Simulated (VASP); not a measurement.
Level of theory: revPBE GGA, VASP's PBE PAW potentials (set 64) (plane waves; VASP). For the first row: Run with 520 eV cut-off, 8×8×7 Γ-centred mesh, first-order Methfessel-Paxton smearing of 0.10 eV, potentials Ga_d.

```json
[
 {"system": "Ga (alpha)", "energy (eV/atom)": "-2.6114"},
 {"system": "Ga atom", "energy (eV/atom)": "-0.3206"}
]
```

Atoms are spin-polarised in a large box without symmetry, with the spin fixed by Hund's rule, and may not be in the lowest state of each functional; no zero-point energy is added.

The cohesive energy of Ga is the energy of the free atom less that of the solid per atom: -0.3206 − (-2.6114) = 2.291 eV/atom. Measured: 2.810 eV/atom at 0 K (as given by Kittel, Introduction to Solid State Physics (2005); 0 K, 1 atm; zero-point vibration energy not added).

The solid is elemental Ga in the alpha structure.
